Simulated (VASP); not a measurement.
Level of theory: HSE06 screened hybrid, VASP's PBE PAW potentials (set 64) (plane waves; VASP).

Input for VASP

POSCAR:
```
Ga36CN35
9.7366360
  0.4999999889  -0.8660253723   0.0000000000
  0.4999999889   0.8660253723   0.0000000000
  0.0000000000   0.0000000000   1.0841818448
Ga N C
36 35 1
Cartesian
  0.1673705356  -0.0969199488   0.2718701643
  0.1665824588   0.0962460101   0.0007827018
  0.1663739506  -0.0962729956   0.8134240022
  0.1670583128   0.0959445700   0.5415223340
  0.3341891698   0.1917696370   0.2718714394
  0.3332808349   0.3848342622   0.0007271287
  0.3331394105   0.1925733391   0.8135203429
  0.3331400984   0.3848241700   0.5419366519
  0.4999309578   0.4810145196   0.2714949029
  0.5000046309   0.6736361821   0.0007299993
  0.4999581595   0.4810878420   0.8132322942
  0.4998273656   0.6737367251   0.5419316724
  0.3329894348  -0.3839438369   0.2717998395
  0.3333689410  -0.1924459849   1.0834300527
  0.3327865222  -0.3850670620   0.8135114864
  0.3352061195  -0.1911095283   0.5419968733
  0.4997954786  -0.0965646881   0.2747850359
  0.4998912471   0.0959029117   1.0835289910
  0.4998940382  -0.0963864299   0.8107545459
  0.4995611437   0.0934983558   0.5420812127
  0.6652296989   0.1917329653   0.2718684598
  0.6666579600   0.3847447049   0.0006944721
  0.6662440985   0.1924551862   0.8134616305
  0.6665404546   0.3847849984   0.5418673366
  0.4997325987  -0.6734716216   0.2719592169
  0.5000120339  -0.4811078311   0.0007558633
  0.4997260011  -0.6733274752   0.8126795046
  0.4998901493  -0.4798884988   0.5414255436
  0.6668734982  -0.3839033233   0.2718357735
  0.6665634936  -0.1923935278   1.0835149729
  0.6669356216  -0.3848488848   0.8134788293
  0.6644236036  -0.1910931451   0.5420259821
  0.8323522360  -0.0969923857   0.2718372109
  0.8333478714   0.0962446822   0.0007062829
  0.8334763598  -0.0962819181   0.8134118569
  0.8324056056   0.0958885041   0.5414097163
  0.1646066431  -0.0965011509   0.4756410976
  0.1664366565   0.0961862218   0.2048896019
  0.1660765879  -0.0957951260   1.0174972754
  0.1663473137   0.0963513951   0.7462480414
  0.3324971118   0.1942198335   0.4756174100
  0.3332651092   0.3846770809   0.2045210720
  0.3326492204   0.1926264621   1.0175958306
  0.3333772263   0.3848669781   0.7466479895
  0.4998056268   0.4812037537   0.4754894743
  0.4998744848   0.6735275209   0.2045313451
  0.4999649767   0.4811356916   1.0176059941
  0.4999381850   0.6734465565   0.7466216503
  0.3317223235  -0.3862076667   0.4755943408
  0.3322756393  -0.1930514209   0.2014013214
  0.3333158664  -0.3856479626   1.0175535767
  0.3314607814  -0.1934571374   0.7488623546
  0.4997073716   0.0967656984   0.2014467270
  0.4999743891  -0.0964063130   1.0158434624
  0.4996221441   0.0978662181   0.7488719931
  0.6667568191   0.1940847599   0.4756443032
  0.6665254202   0.3846174547   0.2044569890
  0.6671231670   0.1925766171   1.0175331035
  0.6663264540   0.3847757671   0.7466511163
  0.4997291648  -0.6733017609   0.4759914767
  0.4999401450  -0.4809533731   0.2048263342
  0.4999072555  -0.6735315383   1.0174010292
  0.4999013930  -0.4808162751   0.7462947338
  0.6679213439  -0.3861296010   0.4755805785
  0.6674713481  -0.1930311660   0.2014974595
  0.6666476516  -0.3855492919   1.0175739575
  0.6683173153  -0.1932876488   0.7487983427
  0.8350290258  -0.0965628365   0.4756022571
  0.8330737008   0.0961093939   0.2048785593
  0.8338531845  -0.0957978372   1.0175037699
  0.8330981412   0.0963251759   0.7462142537
  0.4997919222  -0.0963965520   0.4767663526
```

**INCAR**
```
AEXX=0.25
ALGO=Normal
EDIFF=1E-5
ENCUT=400
GGA=PE
HFSCREEN=0.2
ISIF=0
ISMEAR=0
ISPIN=2
ISYM=0
LASPH=.TRUE.
LCHARG=.FALSE.
LHFCALC=.TRUE.
LMAXMIX=4
LORBIT=10
LREAL=Auto
LWAVE=.FALSE.
MAGMOM=72*0.0139
NELECT=289.0
NELM=50
NELMIN=4
NUPDOWN=1
PREC=Normal
PRECFOCK=Fast
SIGMA=0.05
SYSTEM=Ga36CN35
```

File KPOINTS:
```
Automatic mesh
0
Gamma
1 1 1
0 0 0
```

POTCAR, in this order: Ga N C (PBE.64 set). Program: vasp_gam. Read from the step before: WAVECAR.

The resulting files:

**OUTCAR**
```
 ion  position               nearest neighbor table
   1  0.223  0.111  0.251-  50 1.98  37 1.98  46 1.99  38 1.99  13 3.23   4 3.23  16 3.23  12 3.23
                            17 3.24  10 3.24   2 3.24  14 3.24   9 3.24   5 3.25  25 3.26  33 3.26
   2  0.111  0.222  0.001-  43 1.98  39 1.98  62 1.99  38 1.99  25 3.24   7 3.24   5 3.24   3 3.24
                             1 3.24  34 3.24  10 3.24   6 3.24  26 3.25  18 3.25  14 3.25  27 3.25
   3  0.222  0.111  0.750-  52 1.97  48 1.98  40 1.99  39 1.99  14 3.23  10 3.24  12 3.24   2 3.24
                            35 3.24   4 3.24  11 3.24  15 3.25  16 3.25  19 3.25   7 3.25  27 3.25
   4  0.112  0.222  0.499-  41 1.98  37 1.98  60 1.99  40 1.99   5 3.23   1 3.23  25 3.23  20 3.24
                            16 3.24   3 3.24  27 3.24   7 3.24   8 3.24  12 3.24  36 3.26  28 3.26
   5  0.223  0.445  0.251-  53 1.98  41 1.98  42 1.99  38 1.99  21 3.22   4 3.23  20 3.23   8 3.23
                            17 3.24   2 3.24   6 3.24  18 3.24   9 3.25   1 3.25  25 3.26  29 3.26
   6  0.111  0.555  0.001-  66 1.98  43 1.98  42 1.98  47 1.99   9 3.23   7 3.24  31 3.24  29 3.24
                             5 3.24  11 3.24  26 3.24   2 3.24  22 3.25  30 3.25  10 3.25  18 3.25
   7  0.222  0.444  0.750-  55 1.97  44 1.98  40 1.99  43 1.99  18 3.23   6 3.24   2 3.24   8 3.24
                             4 3.24  31 3.24  23 3.24  11 3.24  27 3.25  20 3.25   3 3.25  19 3.25
   8  0.111  0.555  0.500-  41 1.96  64 1.97  45 1.98  44 1.99  29 3.23   5 3.23   9 3.23  31 3.24
                            11 3.24   7 3.24   4 3.24  28 3.24  24 3.25  12 3.25  20 3.27  32 3.27
   9  0.222  0.778  0.250-  57 1.98  42 1.98  46 1.98  45 1.99  24 3.23   8 3.23  12 3.23   6 3.23
                            22 3.24  10 3.24  29 3.24  13 3.24  21 3.24   1 3.24  33 3.24   5 3.25
  10  0.111  0.889  0.001-  39 1.98  70 1.98  46 1.98  47 1.99   9 3.24   3 3.24   1 3.24  35 3.24
                            33 3.24  11 3.24   2 3.24  34 3.25  14 3.25  30 3.25   6 3.25  22 3.25
  11  0.222  0.778  0.750-  59 1.98  48 1.98  44 1.98  47 1.99  24 3.24   8 3.24  12 3.24  15 3.24
                             6 3.24  22 3.24  10 3.24  31 3.24  23 3.24   3 3.24  35 3.24   7 3.24
  12  0.111  0.889  0.500-  68 1.96  37 1.96  45 1.98  48 1.99  33 3.23   1 3.23   9 3.23  35 3.24
                             3 3.24  11 3.24   4 3.24  36 3.25   8 3.25  24 3.25  16 3.27  32 3.27
...
```

**OSZICAR**
```
       N       E                     dE             d eps       ncg     rms          rms(c)
DAV:   1    -0.517125191067E+03   -0.51713E+03   -0.22606E+01   732   0.124E+01    0.956E+00
DAV:   2    -0.517285516912E+03   -0.16033E+00   -0.69977E-01   840   0.141E+00    0.656E+00
DAV:   3    -0.517238050329E+03    0.47467E-01   -0.17473E-02   837   0.343E-01    0.381E+00
DAV:   4    -0.517217908663E+03    0.20142E-01   -0.14333E-02   834   0.216E-01    0.216E+00
DAV:   5    -0.517211935827E+03    0.59728E-02   -0.39527E-03   834   0.114E-01    0.120E+00
DAV:   6    -0.517209773067E+03    0.21628E-02   -0.85672E-04   834   0.671E-02    0.664E-01
DAV:   7    -0.517209040999E+03    0.73207E-03   -0.33514E-04   834   0.450E-02    0.367E-01
DAV:   8    -0.517208804787E+03    0.23621E-03   -0.10146E-04   834   0.248E-02    0.204E-01
DAV:   9    -0.517208730686E+03    0.74102E-04   -0.34854E-05   624   0.138E-02    0.113E-01
DAV:  10    -0.517208710280E+03    0.20406E-04   -0.13959E-05   429   0.887E-03    0.615E-02
DAV:  11    -0.517208706274E+03    0.40055E-05   -0.57314E-06   480   0.464E-03
   1 F= -.51720871E+03 E0= -.51720871E+03  d E =-.213379E-18  mag=     1.0000
```

File OUTCAR:
```
------------------------ aborting loop because EDIFF is reached ----------------------------------------
  volume of cell :      866.68
      direct lattice vectors                 reciprocal lattice vectors
     4.868317892 -8.432173817  0.000000000     0.102704879 -0.059296690  0.000000000
     4.868317892  8.432173817  0.000000000     0.102704879  0.059296690  0.000000000
     0.000000000  0.000000000 10.556283981     0.000000000  0.000000000  0.094730305
  FREE ENERGIE OF THE ION-ELECTRON SYSTEM (eV)
  ---------------------------------------------------
  free  energy   TOTEN  =      -517.2087062745 eV

  energy  without entropy=     -517.2087062745  energy(sigma->0) =     -517.20870627

  exchange ACFDT corr.  =         0.00000000  see jH, gK, PRB 81, 115126

 total charge

# of ion       s       p       d       tot
------------------------------------------
    1        1.023   1.398   0.382   2.803
    2        1.024   1.403   0.385   2.812
    3        1.025   1.413   0.390   2.828
    4        1.022   1.399   0.383   2.804
    5        1.023   1.398   0.382   2.804
    6        1.024   1.404   0.385   2.814
    7        1.025   1.413   0.390   2.828
    8        1.026   1.425   0.396   2.847
    9        1.024   1.402   0.384   2.811
   10        1.024   1.404   0.385   2.814
   11        1.024   1.405   0.386   2.814
   12        1.026   1.426   0.396   2.848
   13        1.023   1.398   0.382   2.803
   14        1.024   1.409   0.388   2.822
   15        1.025   1.413   0.390   2.828
   16        1.056   1.445   0.370   2.870
   17        1.056   1.422   0.361   2.839
   18        1.024   1.409   0.388   2.822
   19        1.019   1.389   0.380   2.788
   20        1.056   1.445   0.370   2.870
   21        1.023   1.397   0.382   2.803
   22        1.024   1.405   0.386   2.814
   23        1.025   1.413   0.390   2.827
   24        1.026   1.425   0.396   2.846
   25        1.023   1.399   0.383   2.806
   26        1.024   1.403   0.385   2.812
   27        1.023   1.400   0.384   2.806
   28        1.022   1.398   0.383   2.802
   29        1.023   1.399   0.383   2.805
   30        1.024   1.409   0.388   2.822
   31        1.024   1.413   0.389   2.827
   32        1.056   1.445   0.370   2.871
   33        1.023   1.399   0.383   2.805
   34        1.024   1.403   0.385   2.812
   35        1.025   1.413   0.390   2.828
   36        1.022   1.398   0.383   2.803
   37        1.234   2.460   0.000   3.694
   38        1.237   2.453   0.000   3.689
   39        1.237   2.456   0.000   3.693
   40        1.237   2.454   0.000   3.690
   41        1.234   2.460   0.000   3.694
   42        1.237   2.454   0.000   3.691
   43        1.237   2.456   0.000   3.693
   44        1.236   2.456   0.000   3.693
   45        1.236   2.458   0.000   3.694
   46        1.237   2.454   0.000   3.691
   47        1.237   2.454   0.000   3.691
   48        1.236   2.456   0.000   3.693
   49        1.234   2.460   0.000   3.694
   50        1.236   2.455   0.000   3.692
   51        1.237   2.456   0.000   3.693
   52        1.237   2.457   0.000   3.694
   53        1.236   2.456   0.000   3.692
   54        1.237   2.453   0.000   3.690
   55        1.237   2.458   0.000   3.694
   56        1.234   2.460   0.000   3.694
   57        1.237   2.454   0.000   3.691
   58        1.237   2.456   0.000   3.693
   59        1.236   2.456   0.000   3.693
   60        1.236   2.454   0.000   3.690
   61        1.237   2.453   0.000   3.690
   62        1.237   2.453   0.000   3.690
   63        1.237   2.453   0.000   3.690
   64        1.234   2.460   0.000   3.694
   65        1.236   2.455   0.000   3.692
   66        1.237   2.456   0.000   3.693
   67        1.237   2.458   0.000   3.694
   68        1.234   2.460   0.000   3.695
   69        1.237   2.452   0.000   3.689
   70        1.237   2.456   0.000   3.693
   71        1.237   2.454   0.000   3.690
   72        0.826   1.616   0.000   2.441
--------------------------------------------------
tot         81.073 138.318  13.833 233.224

 magnetization (x)

# of ion       s       p       d       tot
------------------------------------------
    1        0.010  -0.001  -0.000   0.009
    2        0.009  -0.001  -0.000   0.008
    3        0.008  -0.001  -0.000   0.007
    4        0.009  -0.000  -0.000   0.008
    5        0.010  -0.001  -0.000   0.009
    6        0.009  -0.001  -0.000   0.008
    7        0.008  -0.001  -0.000   0.007
    8        0.006  -0.000  -0.000   0.005
    9        0.010  -0.001  -0.000   0.009
   10        0.009  -0.001  -0.000   0.008
   11        0.009  -0.001  -0.000   0.008
   12        0.006  -0.000  -0.000   0.005
   13        0.010  -0.001  -0.000   0.009
...
```
(Selected blocks of OUTCAR.)

The cell is charged, with a uniform compensating background. The supercell is sampled at Γ alone, which is coarse: total energies, pressure and levels can be off, energies of defects by several tenths of an eV.

The cell is a supercell with a defect, built from GaN (wurtzite): C_N, charge -2. The defect doesn't bind the last electron: its moment is spread thinly over all the atoms, with only 0.009 μB on carbon, so it sits in the conduction band. The run describes C_N at charge -1 plus a free electron, not a localised -2 state. The cell's shape comes from a PBE relaxation.
